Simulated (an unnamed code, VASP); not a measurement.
# Cross-check of CsCrBr3 (perovskite prototype) between VASP and the unnamed code, part 2 of 2

Aim: how closely do two programs agree when they are given the same cell, functional and k mesh? The cell is invented: As first built, before any earlier steps moved the atoms or strained the cell (in the runner's words): perovskite prototype, lattice guessed from radii. It may not be a known or stable phase. The cell is taken from a series of runs on this material, whose earlier steps may have relaxed, scaled, displaced or heated it; both programs get it as it stands.

VASP 6.6.1 and the unnamed code.

So far: The starting structure; the unnamed code: relaxation of cell and atoms, PBE, DFT+U.

### 3. VASP: relaxation of cell and atoms, PBE, DFT+U

Level of this step: PBE, DFT+U (Cr d 2.27 eV), spin-polarised from a ferromagnetic start; plane waves and PAW (Cs_sv, Cr_pv, Br); invented cell (VASP).

The same cell, functional, mesh and smearing now go to VASP, with its own data sets.

Lines of VASP's logs that name or quote its potential files are left out.

Contents of INCAR:

```
SYSTEM = CsCrBr3
PREC = Accurate
ENCUT = 500
EDIFF = 1E-07
NELM = 200
ISMEAR = -1
SIGMA = 0.05
LREAL = .FALSE.
ALGO = Normal
GGA = PE
NBANDS = 32
ISPIN = 2
MAGMOM = 0 3.76 -0.05 -0.05 -0.05
LDAU = .TRUE.
LDAUTYPE = 2
LDAUL = -1 2 -1
LDAUU = 0 2.27 0
LDAUJ = 0 0 0
LDAUPRINT = 1
LASPH = .TRUE.
LMAXMIX = 4
LORBIT = 11
LWAVE = .FALSE.
LCHARG = .FALSE.
ISIF = 3
IBRION = 2
NSW = 80
EDIFFG = -0.005
GGA_COMPAT = .FALSE.
NELMIN = 4
KPAR = 2
```

Contents of POSCAR:

```
CsCrBr3
1.0
    5.4000000000      0.0000000000      0.0000000000
    0.0000000000      5.4000000000      0.0000000000
    0.0000000000      0.0000000000      5.4000000000
Cs Cr Br
1 1 3
Direct
    0.5000000000      0.5000000000      0.5000000000
    0.0000000000      0.0000000000      0.0000000000
    0.5000000000      0.0000000000      0.0000000000
    0.0000000000      0.5000000000      0.0000000000
    0.0000000000      0.0000000000      0.5000000000
```

Contents of KPOINTS:

```
Automatic mesh
0
Gamma
4 4 4
0 0 0
```

The projector-augmented-wave data sets are Cs_sv, Cr_pv and Br (PBE family, release 64).

Launch:

```
$ mpirun -np 2 vasp_std
```

Numbers of over 12 decimals in the logs are rounded to 6 here.

The log of the run:

```text
[banner, memory and clock lines left out]
running    2 mpi-ranks, on    1 nodes
 distrk:  each k-point on    1 cores,    2 groups
 distr:  one band on    1 cores,    1 groups

 POSCAR found type information on POSCAR CsCrBr
 POSCAR found :  3 types and       5 ions
 LDA part: xc-table for (Slater+PW92), standard interpolation
 POSCAR, INCAR and KPOINTS ok, starting setup
 FFT: planning ... GRIDC
 FFT: planning ... GRID_SOFT
 FFT: planning ... GRID
 WAVECAR not read
 entering main loop
       N       E                     dE             d eps       ncg     rms          rms(c)
DAV:   1     0.306587114307E+03    0.30659E+03   -0.18698E+04  1440   0.110E+03
DAV:   2     0.618542210896E+01   -0.30040E+03   -0.28803E+03  1624   0.252E+02
DAV:   3    -0.194509381128E+02   -0.25636E+02   -0.25487E+02  1552   0.768E+01
DAV:   4    -0.198739242872E+02   -0.42299E+00   -0.42263E+00  1568   0.109E+01
DAV:   5    -0.198845087270E+02   -0.10584E-01   -0.10582E-01  1936   0.155E+00    0.815E+00
DAV:   6    -0.196530806363E+02    0.23143E+00   -0.69716E+00  1544   0.147E+01    0.703E+00
DAV:   7    -0.198672785632E+02   -0.21420E+00   -0.60947E-01  1504   0.612E+00    0.345E+00
DAV:   8    -0.198841606404E+02   -0.16882E-01   -0.10738E-01  1520   0.188E+00    0.165E+00
DAV:   9    -0.198867437537E+02   -0.25831E-02   -0.21780E-02  1480   0.891E-01    0.412E-01
DAV:  10    -0.198927019821E+02   -0.59582E-02   -0.50477E-03  1544   0.453E-01    0.136E-01
DAV:  11    -0.198933027259E+02   -0.60074E-03   -0.14788E-03  1496   0.219E-01    0.631E-02
DAV:  12    -0.198934222509E+02   -0.11953E-03   -0.20236E-04  1568   0.735E-02    0.334E-02
DAV:  13    -0.198934589991E+02   -0.36748E-04   -0.20742E-05  1568   0.320E-02    0.159E-02
DAV:  14    -0.198934726569E+02   -0.13658E-04   -0.25339E-05  1544   0.221E-02    0.585E-03
DAV:  15    -0.198934739961E+02   -0.13392E-05   -0.26639E-06  1488   0.973E-03    0.225E-03
DAV:  16    -0.198934743758E+02   -0.37974E-06   -0.23320E-07  1336   0.312E-03    0.118E-03
DAV:  17    -0.198934745611E+02   -0.18525E-06   -0.12841E-07  1280   0.184E-03    0.479E-04
DAV:  18    -0.198934745773E+02   -0.16182E-07   -0.18556E-08  1024   0.813E-04
   1 F= -.19893475E+02 E0= -.19883155E+02  d E =-.198935E+02  mag=     4.0000
 curvature:   0.00 expect dE= 0.000E+00 dE for cont linesearch  0.000E+00
 trial: gam= 0.00000 g(F)=  0.000E+00 g(S)=  0.163E-03 ort = 0.000E+00 (trialstep = 0.100E+01)
 search vector abs. value=  0.163E-03
 bond charge predicted
       N       E                     dE             d eps       ncg     rms          rms(c)
DAV:   1    -0.198951840979E+02   -0.17095E-02   -0.32288E-02  1400   0.125E+00    0.297E-01
DAV:   2    -0.198936799988E+02    0.15041E-02   -0.39774E-03  1480   0.538E-01    0.209E-01
DAV:   3    -0.198936443779E+02    0.35621E-04   -0.40243E-04  1424   0.103E-01    0.630E-02
DAV:   4    -0.198935855071E+02    0.58871E-04   -0.12763E-04  1552   0.663E-02    0.330E-02
DAV:   5    -0.198935749871E+02    0.10520E-04   -0.29152E-05  1496   0.309E-02    0.178E-02
DAV:   6    -0.198935727296E+02    0.22575E-05   -0.38646E-06  1544   0.132E-02    0.103E-02
DAV:   7    -0.198935715898E+02    0.11398E-05   -0.21423E-06  1512   0.110E-02    0.210E-03
DAV:   8    -0.198935716916E+02   -0.10181E-06   -0.12021E-07  1104   0.197E-03    0.107E-03
DAV:   9    -0.198935717478E+02   -0.56210E-07   -0.23765E-08   784   0.105E-03
   2 F= -.19893572E+02 E0= -.19883245E+02  d E =-.971705E-04  mag=     4.0000
 trial-energy change:   -0.000097  1 .order   -0.000097   -0.000163   -0.000032
 step:   1.2413(harm=  1.2413)  dis= 0.00000  next Energy=   -19.893576 (dE=-0.101E-03)
 reached required accuracy - stopping structural energy minimisation
```

Parts of OUTCAR (step 3):

```text
ion  position               nearest neighbor table
   1  0.500  0.500  0.500-
   2  0.000  0.000  0.000-   3 2.70   4 2.70   5 2.70   5 2.70   4 2.70   3 2.70
   3  0.500  0.000  0.000-   2 2.70   2 2.70
   4  0.000  0.500  0.000-   2 2.70   2 2.70
   5  0.000  0.000  0.500-   2 2.70   2 2.70

  LATTYP: Found a simple cubic cell.
 ALAT       =     5.4000000000

 Subroutine GETGRP returns: Found 48 space group operations
 (whereof 48 operations were pure point group operations)

The static configuration has the point symmetry O_h .

 Found     10 irreducible k-points:

   k-points           NKPTS =     10   k-points in BZ     NKDIM =     10   number of bands    NBANDS=     32

   dimension x,y,z NGX =    40 NGY =   40 NGZ =   40
   dimension x,y,z NGXF=    80 NGYF=   80 NGZF=   80

   ENCUT  =  500.0 eV  36.75 Ry    6.06 a.u.   9.85  9.85  9.85*2*pi/ulx,y,z

   NELECT =      42.0000    total number of electrons

 k-points in reciprocal lattice and weights: Automatic mesh
   0.00000000  0.00000000  0.00000000       0.016
   0.25000000  0.00000000  0.00000000       0.094
   0.50000000  0.00000000  0.00000000       0.047
   0.25000000  0.25000000  0.00000000       0.188
   0.50000000  0.25000000  0.00000000       0.188
   0.50000000  0.50000000  0.00000000       0.047
   0.25000000  0.25000000  0.25000000       0.125
   0.50000000  0.25000000  0.25000000       0.188
   0.50000000  0.50000000  0.25000000       0.094
   0.50000000  0.50000000  0.50000000       0.016

atom =   2  type =  2  l = 2

 onsite density matrix

spin component  1

  0.9145 -0.0000  0.0000  0.0000  0.0000
 -0.0000  0.9145  0.0000 -0.0000 -0.0000
  0.0000  0.0000  0.6017  0.0000 -0.0000
  0.0000 -0.0000  0.0000  0.9145 -0.0000
  0.0000 -0.0000 -0.0000 -0.0000  0.6017

spin component  2

  0.0144 -0.0000 -0.0000 -0.0000 -0.0000
 -0.0000  0.0144  0.0000  0.0000  0.0000
 -0.0000  0.0000  0.0623 -0.0000  0.0000
 -0.0000  0.0000 -0.0000  0.0144  0.0000
 -0.0000  0.0000  0.0000  0.0000  0.0623

 occupancies and eigenvectors

  o =  0.0144  v =  0.0000  0.0000  0.0000  0.0000  0.0000  0.0000  0.9997  0.0000 -0.0246 -0.0000      0.0000  0.0000  0.0000  0.0000  0.0000  0.0000  0.0000  0.0000  0.0000  0.0000
  o =  0.0144  v =  0.0000  0.0000  0.0000  0.0000  0.0000  1.0000  0.0000  0.0000  0.0000  0.0000      0.0000  0.0000  0.0000  0.0000  0.0000  0.0000  0.0000  0.0000  0.0000  0.0000
  o =  0.0144  v =  0.0000  0.0000  0.0000  0.0000  0.0000  0.0000 -0.0246 -0.0000 -0.9997 -0.0000      0.0000  0.0000  0.0000  0.0000  0.0000  0.0000  0.0000  0.0000  0.0000  0.0000
  o =  0.0623  v =  0.0000  0.0000  0.0000  0.0000  0.0000  0.0000 -0.0000  0.0514 -0.0000 -0.9987      0.0000  0.0000  0.0000  0.0000  0.0000  0.0000  0.0000  0.0000  0.0000  0.0000
  o =  0.0623  v =  0.0000  0.0000  0.0000  0.0000  0.0000  0.0000  0.0000 -0.9987  0.0000 -0.0514      0.0000  0.0000  0.0000  0.0000  0.0000  0.0000  0.0000  0.0000  0.0000  0.0000
  o =  0.6017  v =  0.0000  0.0000  0.9911 -0.0000  0.1332  0.0000  0.0000  0.0000  0.0000  0.0000      0.0000  0.0000  0.0000  0.0000  0.0000  0.0000  0.0000  0.0000  0.0000  0.0000
  o =  0.6017  v =  0.0000  0.0000 -0.1332 -0.0000  0.9911  0.0000  0.0000  0.0000  0.0000  0.0000      0.0000  0.0000  0.0000  0.0000  0.0000  0.0000  0.0000  0.0000  0.0000  0.0000
  o =  0.9145  v =  0.0000 -0.2184  0.0000 -0.9759  0.0000  0.0000  0.0000  0.0000  0.0000  0.0000      0.0000  0.0000  0.0000  0.0000  0.0000  0.0000  0.0000  0.0000  0.0000  0.0000
  o =  0.9145  v =  1.0000  0.0000  0.0000  0.0000  0.0000  0.0000  0.0000  0.0000  0.0000  0.0000      0.0000  0.0000  0.0000  0.0000  0.0000  0.0000  0.0000  0.0000  0.0000  0.0000
  o =  0.9145  v =  0.0000 -0.9759  0.0000  0.2184  0.0000  0.0000  0.0000  0.0000  0.0000  0.0000      0.0000  0.0000  0.0000  0.0000  0.0000  0.0000  0.0000  0.0000  0.0000  0.0000

 average (electrostatic) potential at core
       1 -48.6879       2 -73.7805       3 -63.5093       4 -63.5093       5 -63.5093

 E-fermi :   2.0401

 spin component 1
 k-point     1 :       0.0000    0.0000    0.0000
  band No.  band energies     occupation
    ...
     20       0.1578      1.00000
     21       0.1578      1.00000
     22       0.1578      1.00000
     23       0.9809      1.00000
     24       0.9810      1.00000
     25       3.5524      0.00000
     26       5.7310      0.00000
     27       6.0735      0.00000
     28       6.0735      0.00000
     29       7.2490      0.00000
    ...

 k-point     2 :       0.2500    0.0000    0.0000
  band No.  band energies     occupation
    ...
     20      -0.0793      1.00000
     21       0.4438      1.00000
     22       0.4438      1.00000
     23       0.9816      1.00000
     24       1.4466      0.99999
     25       4.6734      0.00000
     26       6.4489      0.00000
     27       6.6513      0.00000
     28       6.7148      0.00000
     29       7.4251      0.00000
    ...

 k-point     3 :       0.5000    0.0000    0.0000
  band No.  band energies     occupation
    ...
     20      -0.1258      1.00000
     21       0.6447      1.00000
     22       0.6448      1.00000
     23       0.9823      1.00000
     24       1.6069      0.99983
     25       6.4592      0.00000
     26       7.2067      0.00000
     27       7.5607      0.00000
     28       7.6808      0.00000
     29       7.9063      0.00000
    ...

 k-point     4 :       0.2500    0.2500    0.0000
  band No.  band energies     occupation
    ...
     19      -0.0064      1.00000
     20       0.3716      1.00000
     21       0.3823      1.00000
     22       0.4388      1.00000
     23       1.1537      1.00000
     24       2.0955      0.24788
     25       5.2844      0.00000
     26       6.9043      0.00000
     27       7.0726      0.00000
     28       7.1909      0.00000
    ...

 k-point     5 :       0.5000    0.2500    0.0000
  band No.  band energies     occupation
    ...
     19       0.0220      1.00000
     20       0.3793      1.00000
     21       0.5877      1.00000
     22       0.6140      1.00000
     23       1.1712      1.00000
     24       2.4610      0.00022
     25       6.7754      0.00000
     26       7.7322      0.00000
     27       7.8550      0.00000
     28       7.9025      0.00000
    ...

 k-point     6 :       0.5000    0.5000    0.0000
  band No.  band energies     occupation
    ...
     19       0.4270      1.00000
     20       0.5600      1.00000
     21       0.5868      1.00000
     22       0.5868      1.00000
     23       1.1984      1.00000
     24       3.2639      0.00000
     25       7.6490      0.00000
     26       7.6490      0.00000
     27       7.7680      0.00000
     28       8.1047      0.00000
    ...

  Total        0.0145754      0.0145754      0.0145754     -0.0000000      0.0000000     -0.0000000
  in kB        0.1479818      0.1479818      0.1479818     -0.0000000      0.0000000     -0.0000000
  external PRESSURE =       0.1479818 kB  Pullay stress =       0.0000000 kB

  energy-cutoff  :      500.00
  volume of cell :      157.81
      direct lattice vectors                 reciprocal lattice vectors
     5.403906497 -0.000000000 -0.000000000     0.185051314 -0.000000000  0.000000000
     0.000000000  5.403906497  0.000000000     0.000000000  0.185051314 -0.000000000
    -0.000000000  0.000000000  5.403906497     0.000000000 -0.000000000  0.185051314

 POSITION                                       TOTAL-FORCE (eV/Angst)
 -----------------------------------------------------------------------------------
      2.70195      2.70195      2.70195         0.000000      0.000000      0.000000
      0.00000      0.00000      0.00000        -0.000000     -0.000000      0.000000
      2.70195     -0.00000     -0.00000        -0.000000     -0.000000      0.000000
      0.00000      2.70195      0.00000        -0.000000     -0.000000      0.000000
     -0.00000      0.00000      2.70195        -0.000000      0.000000      0.000000
 -----------------------------------------------------------------------------------
    total drift:                                0.000000      0.000000     -0.000000

  FREE ENERGIE OF THE ION-ELECTRON SYSTEM (eV)
  ---------------------------------------------------
  free  energy   TOTEN  =       -19.8935717478 eV

  energy  without entropy=      -19.8729174822  energy(sigma->0) =      -19.88324461

 reached required accuracy - stopping structural energy minimisation

 total charge
# of ion       s       p       d       tot
------------------------------------------
    1        1.834   4.712   0.024   6.570
    2        0.177   6.117   4.096  10.389
    3        1.606   3.269   0.011   4.886
    4        1.606   3.269   0.011   4.886
    5        1.606   3.269   0.011   4.886
--------------------------------------------------
tot          6.828  20.634   4.154  31.617

 magnetization (x)
# of ion       s       p       d       tot
------------------------------------------
    1        0.000   0.000   0.000   0.001
    2        0.042   0.021   3.767   3.830
    3        0.002  -0.050   0.007  -0.042
    4        0.002  -0.050   0.007  -0.042
    5        0.002  -0.050   0.007  -0.042
--------------------------------------------------
tot          0.047  -0.130   3.787   3.704

[... 6 further parts left out ...]
```

CONTCAR:

```
CsCrBr3
   1.00000000000000
     5.4039064971134554   -0.0000000000000000   -0.0000000000000000
     0.0000000000000000    5.4039064971134554    0.0000000000000000
    -0.0000000000000000    0.0000000000000000    5.4039064971134554
  Cs              Cr              Br
     1     1     3
Direct
     0.5000000000000000    0.5000000000000000    0.5000000000000000
     0.0000000000000000    0.0000000000000000    0.0000000000000000
     0.5000000000000000    0.0000000000000000    0.0000000000000000
     0.0000000000000000    0.5000000000000000    0.0000000000000000
     0.0000000000000000    0.0000000000000000    0.5000000000000000
```

The cell holds one magnetic atom, so no antiferromagnetic order fits into it.

### 4. Side by side

Known differences besides the potentials themselves: VASP starts from the moments at which the unnamed code ended; U acts on the PAW sphere in VASP and on atomic orbitals in the unnamed code, so only states and trends compare; the data sets hold 44 valence electrons in the unnamed code (on its default PAW (the set named soft_2) files) and 42 in VASP; the cutoff is 420 eV in the unnamed code and 500 eV in VASP; site moments are counted in spheres of each program's own size. Total energies have different zeros and are not compared.

Both answers:

```csv
quantity,unnamed code,VASP,difference
volume (Å³),157.97,157.81,+0.10 %
"edge a after relaxation, in the typed setting (Å)",5.406,5.404,+0.03 %
total moment (μB),4.00,4.00,0.00
moment on Cr2 (μB),3.76,3.83,-0.07
moment on Br3 (μB),-0.05,-0.04,-0.01
moment on Br4 (μB),-0.05,-0.04,-0.01
moment on Br5 (μB),-0.05,-0.04,-0.01
```

### 5. Summary of results

| Property | Result |
| --- | --- |
| difference in volume (relaxation of cell and atoms, PBE, DFT+U) | 0.10 % |

In words: The difference in volume is 0.10 % (relaxation of cell and atoms, PBE, DFT+U). The data sets hold unlike numbers of valence electrons (44 in the unnamed code and 42 in VASP), so part of the differences may come from the potentials. How closely two codes agree says nothing of how well the functional describes the real material.

[Lines on the potential files, build, host, timing and source positions are cut from VASP's logs without a mark.]

[Logs are printed without paths, hosts, clocks, repeated set-up lines and the standing remarks that a program may print on its own settings, such as how far it seeks lower states.]

[Hosts, paths, dates, database ids (printed as entryN), source tags and the programs' standing remarks are cut or masked in the printed files.]

[VASP runs that did not converge can be left out without a line of their own.]
